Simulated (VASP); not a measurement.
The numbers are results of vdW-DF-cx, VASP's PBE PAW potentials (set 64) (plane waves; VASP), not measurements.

Input for VASP

**KPOINTS**
```
kpoints
0
gamma
  12 12 12
```

**INCAR**
```
AGGAC = 0.0
ALGO = Normal
EDIFF = 1E-6
EDIFFG = -0.01
ENCUT = 520
GGA = CX
IBRION = 2
ISIF = 3
ISMEAR = 1
LASPH = T
LCHARG = F
LMAXMIX = 4
LREAL = F
LUSE_VDW = T
LWAVE = F
NELM = 100
NSW = 60
PREC = Accurate
SIGMA = 0.1
SYSTEM = Cr
```

POSCAR:
```
Cr
1.0
  2.8159885525   0.0000000000   0.0000000000
  0.0000000000   2.8159885525   0.0000000000
  0.0000000000   0.0000000000   2.8159885525
Cr
2
direct
  0.0000000000   0.0000000000   0.0000000000
  0.5000000000   0.5000000000   0.5000000000
```

POTCAR, in this order: Cr_pv (PBE.64 set). Program: vasp_std.

The resulting files:

File OSZICAR:
```
       N       E                     dE             d eps       ncg     rms          rms(c)
DAV:   1     0.235523363644E+03    0.23552E+03   -0.14366E+04  2688   0.186E+03
DAV:   2    -0.882415132355E+01   -0.24435E+03   -0.24280E+03  2792   0.504E+02
DAV:   3    -0.171471023050E+02   -0.83230E+01   -0.82421E+01  3544   0.104E+02
DAV:   4    -0.172556558236E+02   -0.10855E+00   -0.10848E+00  3208   0.122E+01
DAV:   5    -0.172578299765E+02   -0.21742E-02   -0.21741E-02  3688   0.139E+00    0.196E+01
DAV:   6    -0.139016454566E+02    0.33562E+01   -0.18942E+01  2824   0.533E+01    0.259E+00
DAV:   7    -0.138699540586E+02    0.31691E-01   -0.17577E-01  2920   0.496E+00    0.156E+00
DAV:   8    -0.138480487565E+02    0.21905E-01   -0.20943E-02  3296   0.208E+00    0.148E-01
DAV:   9    -0.138479368136E+02    0.11194E-03   -0.22959E-03  3248   0.521E-01    0.896E-02
DAV:  10    -0.138479753437E+02   -0.38530E-04   -0.26680E-04  3336   0.209E-01    0.723E-02
DAV:  11    -0.138479206333E+02    0.54710E-04   -0.36515E-04  2832   0.241E-01    0.119E-02
DAV:  12    -0.138479204905E+02    0.14277E-06   -0.30922E-06  2512   0.201E-02
   1 F= -.13847920E+02 E0= -.13847966E+02  d E =-.138479E+02
       N       E                     dE             d eps       ncg     rms          rms(c)
DAV:   1    -0.138540349551E+02   -0.61143E-02   -0.13468E-01  2784   0.555E+00    0.686E-01
DAV:   2    -0.138479960773E+02    0.60389E-02   -0.41296E-02  2848   0.231E+00    0.124E-01
DAV:   3    -0.138478603535E+02    0.13572E-03   -0.51932E-04  2736   0.305E-01    0.664E-02
DAV:   4    -0.138478099778E+02    0.50376E-04   -0.11129E-04  2840   0.136E-01    0.126E-02
DAV:   5    -0.138478079258E+02    0.20520E-05   -0.25958E-05  2848   0.625E-02    0.758E-03
DAV:   6    -0.138478063712E+02    0.15546E-05   -0.50612E-06  2832   0.252E-02    0.115E-03
DAV:   7    -0.138478065925E+02   -0.22131E-06   -0.98712E-08  1344   0.373E-03
   2 F= -.13847807E+02 E0= -.13847860E+02  d E =0.113898E-03
       N       E                     dE             d eps       ncg     rms          rms(c)
DAV:   1    -0.138508754802E+02   -0.30691E-02   -0.63351E-02  2792   0.381E+00    0.466E-01
DAV:   2    -0.138480376245E+02    0.28379E-02   -0.19486E-02  2840   0.158E+00    0.828E-02
DAV:   3    -0.138479739325E+02    0.63692E-04   -0.25471E-04  2744   0.212E-01    0.442E-02
DAV:   4    -0.138479532259E+02    0.20707E-04   -0.51256E-05  2824   0.924E-02    0.842E-03
DAV:   5    -0.138479531193E+02    0.10659E-06   -0.10461E-05  2856   0.393E-02    0.445E-03
DAV:   6    -0.138479535609E+02   -0.44158E-06   -0.17387E-06  1584   0.150E-02
   3 F= -.13847954E+02 E0= -.13848002E+02  d E =-.330704E-04
```

File OUTCAR:
```
------------------------ aborting loop because EDIFF is reached ----------------------------------------
  FORCE on cell =-STRESS in cart. coord.  units (eV):
  Direction    XX          YY          ZZ          XY          YZ          ZX
  --------------------------------------------------------------------------------------
  Total       -0.0013017     -0.0013017     -0.0013017      0.0000000     -0.0000000      0.0000000
  in kB       -0.0935151     -0.0935151     -0.0935151      0.0000000     -0.0000000      0.0000000
  external PRESSURE =      -0.0935151 kB  Pullay stress =       0.0000000 kB
  volume of cell :       22.30
      direct lattice vectors                 reciprocal lattice vectors
     2.814792953 -0.000000000 -0.000000000     0.355265917  0.000000000  0.000000000
    -0.000000000  2.814792953  0.000000000     0.000000000  0.355265917  0.000000000
    -0.000000000  0.000000000  2.814792953     0.000000000  0.000000000  0.355265917
 POSITION                                       TOTAL-FORCE (eV/Angst)
 -----------------------------------------------------------------------------------
      0.00000      0.00000      0.00000         0.000000      0.000000      0.000000
      1.40740      1.40740      1.40740        -0.000000     -0.000000     -0.000000
 -----------------------------------------------------------------------------------
    total drift:                                0.000000      0.000000     -0.000000
  FREE ENERGIE OF THE ION-ELECTRON SYSTEM (eV)
  ---------------------------------------------------
  free  energy   TOTEN  =       -13.8479535609 eV

  energy  without entropy=      -13.8480984232  energy(sigma->0) =      -13.84800185

 reached required accuracy - stopping structural energy minimisation
```
(Selected blocks of OUTCAR.)

CONTCAR:
```
Cr
   1.00000000000000
     2.8147929529546936   -0.0000000000000000   -0.0000000000000000
    -0.0000000000000000    2.8147929529546936    0.0000000000000000
    -0.0000000000000000    0.0000000000000000    2.8147929529546936
  Cr
     2
Direct
     0.0000000000000000    0.0000000000000000    0.0000000000000000
     0.5000000000000000    0.5000000000000000    0.5000000000000000
```

The crystal is non-magnetic bcc Cr in its two-atom cubic cell. This run relaxes it. Symmetry was kept, so distortions that lower it aren't found. The start is the result of an earlier pass. The run is not spin-polarised, so no magnetic state was tried.
